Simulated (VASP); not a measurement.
CsCl (CsCl type), at 1.04 of the tabulated volume:

```
CsCl
1.0
    4.17422     0.00000     0.00000
    0.00000     4.17422     0.00000
    0.00000     0.00000     4.17422
Cs Cl
1 1
Direct
  0.00000   0.00000   0.00000
  0.50000   0.50000   0.50000
```

The lowest empty band near Γ, direction [100], from PBE with spin-orbit coupling in VASP (PAW); its two spin partners are averaged. The gap over the points computed is 5.03 eV, and the next band on that side lies 0.33 eV away at the edge.

Numerical set-up: 400 eV cut-off, 7×7×7 Γ-centred mesh, Gaussian smearing of 0.050 eV, potentials Cs_sv Cl.

| distance from the edge in k (1/Å) | distance in energy (meV) |
|---|---|
| 0.018 | 3.4 |
| 0.025 | 6.7 |
| 0.035 | 13.1 |
| 0.050 | 26.8 |
| 0.070 | 52.2 |

**Question.** Fit E(1 + αE) = ħ²k²/2m* (ħ²/2m0 = 3.810 eV Å²) and predict the row at 0.095 1/Å.

**Answer.** The rows don't resolve α, so a parabola serves: the electron mass is m* = 0.357 m0, and so 96.3 meV. The run gave 95.4 meV, -0.9 meV from the fit.

Left out are points under 3 meV from the edge, since the levels carry 0.1 meV, and points farther than half the way to the next band.

The compound is CsCl in the CsCl type structure. The cell was not relaxed at this level.
